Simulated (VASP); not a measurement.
```
CELL_PARAMETERS angstrom
      3.48087     0.00000     0.00000
     -1.74043     3.01452     0.00000
      0.00000     0.00000     4.85148
ATOMIC_POSITIONS crystal
  Ni 0.00000 0.00000 0.00000
  Ni 0.00000 0.00000 0.50000
  N  0.33333 0.66667 0.25000
  N  0.66667 0.33333 0.75000
```
Starting moments (μB, in the order of the record's atoms Ni Ni N N): 2.0 2.0 0.0 0.0.

The base run (VASP): PBE GGA, plane waves, VASP's PBE PAW potentials (set 64). Run with 520 eV cut-off, 7×7×4 Γ-centred mesh, Gaussian smearing of 0.050 eV, potentials Ni N.

One setting is varied; ΔE counts from the most expensive setting. The base run took about 40 core-seconds. Costs are core time on shared hosts, one run each; read them as rough ratios.

Pressures at a finite cut-off, here 520 eV, hold a Pulay part, which wasn't tested here.

| setting | cost over the base run | electronic steps | ΔE (meV/atom) | pressure (GPa) |
|---|---|---|---|---|
| KPOINTS 1×1×1 Γ-centred mesh | about 1/4 | 19 | 1047.3 | -31.90 |
| KPOINTS 4×4×2 Γ-centred mesh | about 1/2 | 21 | -17.8 | -37.58 |
| KPOINTS 3×3×2 Γ-centred mesh | within a factor of 2 | 40 | 8.9 | -36.41 |
| base run | reference | 22 | 4.4 | -37.25 |
| KPOINTS 10×10×6 Γ-centred mesh | within a factor of 2 | 20 | 2.6 | -37.41 |
| KPOINTS 11×11×6 Γ-centred mesh | [?] | [?] | [?] | [?] |
| KPOINTS 12×12×7 Γ-centred mesh | about 3 times | 28 | 0.0 | -37.41 |

Question: Some entries are withheld; supply them.

Answer: 
- KPOINTS 11×11×6 Γ-centred mesh, cost over the base run: about 2 times
- KPOINTS 11×11×6 Γ-centred mesh, electronic steps: 23
- KPOINTS 11×11×6 Γ-centred mesh, ΔE (meV/atom): 3.2
- KPOINTS 11×11×6 Γ-centred mesh, pressure (GPa): -37.22

Left out are runs that failed, have no time on record or changed the cell.

The structure was generated: NiN was put into the NiAs type (P6_3/mmc), which need not be its known phase. The cell was not relaxed at this level.
